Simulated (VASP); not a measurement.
Output of a VASP run:

### OSZICAR
```
...
DAV:   1    -0.541848832167E+01   -0.14925E+00   -0.45899E+00  7266   0.175E+01    0.152E+00
DAV:   2    -0.535586416856E+01    0.62624E-01   -0.17423E-01  7440   0.410E+00    0.825E-01
DAV:   3    -0.532428252510E+01    0.31582E-01   -0.47431E-02  8192   0.242E+00    0.215E-01
DAV:   4    -0.532325466558E+01    0.10279E-02   -0.78681E-03  8976   0.773E-01    0.102E-01
DAV:   5    -0.532322910900E+01    0.25557E-04   -0.31348E-04  7278   0.154E-01    0.356E-02
DAV:   6    -0.532322330621E+01    0.58028E-05   -0.20226E-05  7764   0.374E-02    0.143E-02
DAV:   7    -0.532322268429E+01    0.62192E-06   -0.17600E-06  4722   0.112E-02
   2 F= 0.12091235E+02 E0= 0.12091299E+02  d E =-.563394E-02
       N       E                     dE             d eps       ncg     rms          rms(c)
DAV:   1    -0.532731136432E+01   -0.40881E-02   -0.83522E-01  7288   0.732E+00    0.650E-01
DAV:   2    -0.531547330978E+01    0.11838E-01   -0.31699E-02  7652   0.177E+00    0.353E-01
DAV:   3    -0.530963205775E+01    0.58413E-02   -0.87343E-03  8206   0.999E-01    0.975E-02
DAV:   4    -0.530940939553E+01    0.22266E-03   -0.15432E-03  8872   0.340E-01    0.414E-02
DAV:   5    -0.530940548364E+01    0.39119E-05   -0.66495E-05  7274   0.692E-02    0.143E-02
DAV:   6    -0.530940415687E+01    0.13268E-05   -0.45484E-06  6840   0.174E-02    0.718E-03
DAV:   7    -0.530940389065E+01    0.26622E-06   -0.48137E-07  3702   0.729E-03
   3 F= 0.12085716E+02 E0= 0.12086114E+02  d E =-.111526E-01
       N       E                     dE             d eps       ncg     rms          rms(c)
DAV:   1    -0.520141950218E+01    0.10798E+00   -0.30045E-01  7680   0.948E+00    0.624E-01
DAV:   2    -0.519388056750E+01    0.75389E-02   -0.16682E-02  7846   0.258E+00    0.223E-01
DAV:   3    -0.519245375936E+01    0.14268E-02   -0.39551E-03  7820   0.116E+00    0.951E-02
DAV:   4    -0.519239571285E+01    0.58047E-04   -0.25053E-04  9136   0.197E-01    0.129E-01
DAV:   5    -0.519238489518E+01    0.10818E-04   -0.42810E-05  7566   0.887E-02    0.268E-02
DAV:   6    -0.519238495097E+01   -0.55792E-07   -0.82621E-06  6730   0.304E-02
   4 F= 0.12086209E+02 E0= 0.12086490E+02  d E =0.492264E-03
       N       E                     dE             d eps       ncg     rms          rms(c)
DAV:   1    -0.526937466544E+01   -0.76990E-01   -0.11779E-01  7682   0.602E+00    0.390E-01
DAV:   2    -0.526644913558E+01    0.29255E-02   -0.65090E-03  7868   0.156E+00    0.139E-01
DAV:   3    -0.526588984173E+01    0.55929E-03   -0.15388E-03  7752   0.721E-01    0.627E-02
DAV:   4    -0.526586639940E+01    0.23442E-04   -0.10071E-04  9138   0.126E-01    0.815E-02
DAV:   5    -0.526586197540E+01    0.44240E-05   -0.13300E-05  7520   0.473E-02    0.255E-02
DAV:   6    -0.526586195894E+01    0.16456E-07   -0.36768E-06  6380   0.163E-02
   5 F= 0.12085438E+02 E0= 0.12085794E+02  d E =-.278220E-03
       N       E                     dE             d eps       ncg     rms          rms(c)
DAV:   1    -0.527305474181E+01   -0.71928E-02   -0.16066E-02  6232   0.103E+00    0.646E-02
DAV:   2    -0.527302182036E+01    0.32921E-04   -0.94494E-04  7180   0.291E-01    0.459E-02
DAV:   3    -0.527298754985E+01    0.34271E-04   -0.72983E-05  7640   0.881E-02    0.189E-02
DAV:   4    -0.527297989800E+01    0.76518E-05   -0.19091E-05  8692   0.438E-02    0.513E-03
DAV:   5    -0.527297974820E+01    0.14980E-06   -0.12810E-06  4284   0.960E-03
   6 F= 0.12085267E+02 E0= 0.12085580E+02  d E =-.171246E-03
```

OUTCAR:
```
------------------------ aborting loop because EDIFF is reached ----------------------------------------
  FORCE on cell =-STRESS in cart. coord.  units (eV):
  Direction    XX          YY          ZZ          XY          YZ          ZX
  --------------------------------------------------------------------------------------
  Total       17.3469672     17.3473830     17.3661227      0.0000000     -0.0000952      0.0000000
  in kB      449.7075848    449.7183652    450.2041777      0.0000000     -0.0024671      0.0000000
  external PRESSURE =      -0.1232908 kB  Pullay stress =     450.0000000 kB
  volume of cell :       61.80
      direct lattice vectors                 reciprocal lattice vectors
     1.527863138 -2.646326710 -0.000043534     0.327254443 -0.188941146  0.000003132
     1.527863138  2.646326710  0.000043534     0.327254443  0.188941146 -0.000003132
     0.000000000  0.000126693  7.642686021     0.000000000 -0.000002152  0.130844051
  FREE ENERGIE OF THE ION-ELECTRON SYSTEM (eV)
  ---------------------------------------------------
  free  energy   TOTEN  =        -5.2729797482 eV

  energy  without entropy=       -5.2720405921  energy(sigma->0) =       -5.27266670
  enthalpy is  TOTEN    =        12.0852670266 eV   P V=       17.3582467748

 reached required accuracy - stopping structural energy minimisation
```
(Selected blocks of OUTCAR.)

### POSCAR
```
PbI2
1
    1.5196918539    -2.6326041620     0.0000000000
    1.5196918539     2.6326041620    -0.0000000000
   -0.0000000000    -0.0000000000     7.7273311818
Pb I
1 2
Direct
  0.0000000000   0.0000000000   0.0000000000
  0.3333330000   0.6666670000   0.3287255757
  0.6666670000   0.3333330000   0.6712744243
```

**Question.** Reconstruct the remaining input files.

**Answer.** One answer among several that fit: the input of the run itself, LDA (Ceperley-Alder, Perdew-Zunger), plane waves, VASP's LDA PAW potentials (set 64).

KPOINTS:
```
Automatic mesh
0
Gamma
12 12 4
0 0 0
```

### INCAR
```
ALGO = Normal
EDIFF = 1E-6
EDIFFG = -0.02
ENCUT = 500
IBRION = 2
ISIF = 3
ISMEAR = 1
LASPH = .TRUE.
LCHARG = .FALSE.
LMAXMIX = 4
LREAL = .FALSE.
LWAVE = .FALSE.
NELM = 100
NSW = 40
PREC = Accurate
PSTRESS = 450
SIGMA = 0.1
SYSTEM = PbI2
```

POTCAR, in this order: Pb_d I (LDA.64 set). Program: vasp_std.

The compound is PbI2 in the 1T layered structure. This run relaxes it under an external pressure of 45 GPa. Symmetry was kept, so distortions that lower it aren't found.
